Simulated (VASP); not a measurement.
Crystal: B2SbN.

```
N Sb B
1.0
     1.62376    0.93748    5.32281
    -1.62376    0.93748    5.32281
     0.00000   -1.87495    5.32281
N Sb B
1 1 2
Direct
  0.00597 0.00597 0.00597
  0.50043 0.50043 0.50043
  0.64195 0.64195 0.64195
  0.10165 0.10165 0.10165
```

The cell was built by a generator and needn't be a form met in nature.

Base run:

```yaml
Program: VASP 6.6.1
Functional: r2SCAN
Potentials_or_basis: VASP PAW PBE potentials, release 64 (N, Sb, B)
Cutoff: 520 eV
k_mesh: 8 × 8 × 8
Occupations: fermi-dirac, width 0.02 eV
Spin: no spin polarisation
```

Its results: band gap on the k mesh none (metal or under the smearing width); pressure 0.8 GPa; largest force 0.071 eV/Å.

Problem. The run is repeated on the same cell with these changes: functional from r2SCAN to PBE; further incar settings from ALGO = Normal; EDIFF = 1e-06; NBANDS = 16 to ALGO = Fast; EDIFF = 1e-06; NBANDS = 16. What comes out?

Solution. Band gap on the k mesh none (metal or under the smearing width); pressure 2.4 GPa; largest force 0.275 eV/Å.

Caveats: the PAW data sets were made with another functional, which shifts forces and pressure a little (some runs).

Wall time of the runs with 4 atoms in the input: PBE single point, 71 s; r2SCAN single point, 4.7 min. They ran on one MPI rank of AMD EPYC 9R45 (Zen 5). Launch command: `mpirun -np 1 vasp_std > vasp.out`. Each time covers all that its run computed. The hosts were shared with other jobs.
